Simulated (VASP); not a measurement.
Level of theory: PBEsol GGA, VASP's PBE PAW potentials (set 64) (plane waves; VASP). For the alloy's cell: Run with 520 eV cut-off, 7×7×13 Γ-centred mesh, tetrahedra with Blöchl corrections, potentials Zr_sv C Ta_pv.

| end member | E (eV/atom) | V (Å³/atom) | gap (eV) |
|---|---|---|---|
| TaC (rock salt) | -11.7604 | 10.97 | 0.00 |
| ZrC (rock salt) | -10.2863 | 12.75 | 0.00 |

An ordered cell with a fraction 0.75 of the second end member relaxes to

```
TaZr3C4
1.0
   -0.00507     4.61136     4.60053
    4.61136    -0.00507     4.60053
    2.30315     2.30315     0.00000
Zr C Ta
3 4 1
Cartesian
 -0.00507   4.61136   4.60053
  2.30061   4.60883   6.90080
 -0.00253   2.30568   2.30027
  2.30315   2.30315   2.34897
  4.56436   2.34508   4.60053
  2.34508   4.56436   4.60053
  4.60629   4.60629   6.85209
  2.30315   2.30315   4.60053
```

Unless said otherwise, spin-orbit coupling is left out, though it shifts the bands of the heavy elements here.

### Question
Estimate the mixing energy, the deviation from a linear volume and the gap.

### Answer
Its energy is -10.6887 eV/atom, so the mixing energy is -34 meV/atom. The volume of 12.23 Å³/atom lies -0.6 % from the linear mean. The cell is without a gap at this level.
